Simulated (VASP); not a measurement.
A VASP calculation is set up with these files.

POSCAR:
```
Mg2Ge
1
    0.0000000000     3.1950000000     3.1950000000
    3.1950000000     0.0000000000     3.1950000000
    3.1950000000     3.1950000000     0.0000000000
Mg Ge
2 1
Direct
  0.2390453834   0.2609546166   0.2766040689
  0.7500000000   0.7500000000   0.7500000000
  0.0000000000   0.0000000000   0.0000000000
```

INCAR:
```
SYSTEM = Mg2Ge
PREC = Accurate
ENCUT = 400
EDIFF = 1E-3
NELM = 100
ALGO = Normal
LREAL = .FALSE.
LASPH = .TRUE.
ISMEAR = 0
SIGMA = 0.05
GGA = PE
LMAXMIX = 4
LWAVE = .FALSE.
LCHARG = .FALSE.
ISIF = 3
IBRION = 2
NSW = 40
EDIFFG = -0.001
```

KPOINTS:
```
Automatic mesh
0
Gamma
5 5 5
0 0 0
```

POTCAR, in this order: Mg Ge_d (PBE.64 set). Program: vasp_std.

The run wrote:

standard output:
```
...
       N       E                     dE             d eps       ncg     rms          rms(c)
DAV:   1    -0.829551000972E+01    0.10007E-02   -0.19913E-03  1828   0.668E-01    0.891E-02
DAV:   2    -0.829535512533E+01    0.15488E-03   -0.12350E-04  1094   0.193E-01
  31 F= -.82953551E+01 E0= -.82953551E+01  d E =0.320642E-03
 trial-energy change:    0.000321  1 .order    0.000050   -0.000098    0.000199
 bond charge predicted
       N       E                     dE             d eps       ncg     rms          rms(c)
DAV:   1    -0.829539788701E+01    0.11212E-03   -0.17326E-03  1888   0.687E-01    0.488E-02
DAV:   2    -0.829534633828E+01    0.51549E-04   -0.15312E-04   829   0.217E-01
  32 F= -.82953463E+01 E0= -.82953463E+01  d E =0.329429E-03
 ZBRENT: interpolating
 bond charge predicted
       N       E                     dE             d eps       ncg     rms          rms(c)
DAV:   1    -0.829535700405E+01    0.40883E-04   -0.78437E-05   819   0.144E-01    0.200E-02
DAV:   2    -0.829535181841E+01    0.51856E-05   -0.32793E-05   819   0.910E-02
  33 F= -.82953518E+01 E0= -.82953518E+01  d E =0.323949E-03
 ZBRENT: interpolating
 bond charge predicted
       N       E                     dE             d eps       ncg     rms          rms(c)
DAV:   1    -0.829534548306E+01    0.11521E-04   -0.84216E-06   819   0.414E-02    0.299E-03
DAV:   2    -0.829534532729E+01    0.15577E-06   -0.18873E-06   819   0.245E-02
  34 F= -.82953453E+01 E0= -.82953453E+01  d E =0.330440E-03
 ZBRENT: interpolating
 bond charge predicted
       N       E                     dE             d eps       ncg     rms          rms(c)
DAV:   1    -0.829534793626E+01   -0.24532E-05   -0.43988E-06   819   0.360E-02    0.285E-03
DAV:   2    -0.829534785742E+01    0.78838E-07   -0.13778E-06   819   0.192E-02
  35 F= -.82953479E+01 E0= -.82953479E+01  d E =0.327910E-03
 ZBRENT: interpolating
 bond charge predicted
       N       E                     dE             d eps       ncg     rms          rms(c)
DAV:   1    -0.829534868769E+01   -0.75143E-06   -0.13479E-06   819   0.192E-02    0.167E-03
DAV:   2    -0.829534866595E+01    0.21737E-07   -0.52403E-07   819   0.116E-02
  36 F= -.82953487E+01 E0= -.82953487E+01  d E =0.327102E-03
 ZBRENT: interpolating
 bond charge predicted
       N       E                     dE             d eps       ncg     rms          rms(c)
DAV:   1    -0.829534901051E+01   -0.32283E-06   -0.40046E-07   819   0.103E-02    0.875E-04
DAV:   2    -0.829534900542E+01    0.50991E-08   -0.16157E-07   819   0.637E-03
  37 F= -.82953490E+01 E0= -.82953490E+01  d E =0.326762E-03
 ZBRENT: accuracy reached
 bond charge predicted
       N       E                     dE             d eps       ncg     rms          rms(c)
DAV:   1    -0.829537744172E+01   -0.28431E-04   -0.11911E-04   819   0.187E-01    0.162E-02
DAV:   2    -0.829537224621E+01    0.51955E-05   -0.19234E-05   819   0.777E-02
  38 F= -.82953722E+01 E0= -.82953722E+01  d E =-.232408E-04
 ZBRENT: can't locate minimum, use default step
 trial-energy change:   -0.000023  1 .order   -0.000020   -0.000021   -0.000020
 bond charge predicted
       N       E                     dE             d eps       ncg     rms          rms(c)
DAV:   1    -0.829550476507E+01   -0.12732E-03   -0.11805E-03  1913   0.553E-01    0.504E-02
DAV:   2    -0.829544734926E+01    0.57416E-04   -0.97944E-05   849   0.183E-01
  39 F= -.82954473E+01 E0= -.82954473E+01  d E =-.983438E-04
 ZBRENT: increasing intervall
 bond charge predicted
       N       E                     dE             d eps       ncg     rms          rms(c)
DAV:   1    -0.829581104923E+01   -0.30628E-03   -0.41724E-03  2123   0.105E+00    0.100E-01
DAV:   2    -0.829558905445E+01    0.22199E-03   -0.37381E-04  1438   0.343E-01
  40 F= -.82955891E+01 E0= -.82955891E+01  d E =-.240049E-03
 ZBRENT: increasing intervall
```

**OUTCAR**
```
------------------------ aborting loop because EDIFF is reached ----------------------------------------
  FORCE on cell =-STRESS in cart. coord.  units (eV):
  Direction    XX          YY          ZZ          XY          YZ          ZX
  --------------------------------------------------------------------------------------
  Total        0.0741161      0.0750781      0.0755599     -0.0064324      0.1148476      0.0529417
  in kB        1.8080985      1.8315672      1.8433210     -0.1569210      2.8017629      1.2915378
  external PRESSURE =       1.8276622 kB  Pullay stress =       0.0000000 kB
  volume of cell :       65.68
      direct lattice vectors                 reciprocal lattice vectors
    -0.001006461  3.199375183  3.199417794    -0.156089030  0.156294518  0.156215329
     3.200992209 -0.002572983  3.200978531     0.156215672 -0.156015659  0.156062723
     3.202569455  3.202515353 -0.004158563     0.156061488  0.155987940 -0.155936770
  FREE ENERGIE OF THE ION-ELECTRON SYSTEM (eV)
  ---------------------------------------------------
  free  energy   TOTEN  =        -8.2955890544 eV

  energy  without entropy=       -8.2955890542  energy(sigma->0) =       -8.29558905
```
(Selected blocks of OUTCAR.)

### Question
Read the log: what went wrong, and how is it fixed?

### Answer
The cause: EDIFF is too loose for the force threshold. Convergence was not reached. Against the sound run, the energy per atom (σ→0) is nearly the same; the pressure goes up by 0.18 GPa; the band gap drops by 0.01 eV. To mend it, set EDIFF = 1E-7.

The mended run (PBE GGA, plane waves, VASP's PBE PAW potentials (set 64)) converges, and its OSZICAR ends with
```
  20 F= -.82955547E+01 E0= -.82955547E+01  d E =-.251501E-06
```

The compound is Mg2Ge in the antifluorite structure. In the starting cell atoms are displaced from their ideal sites.
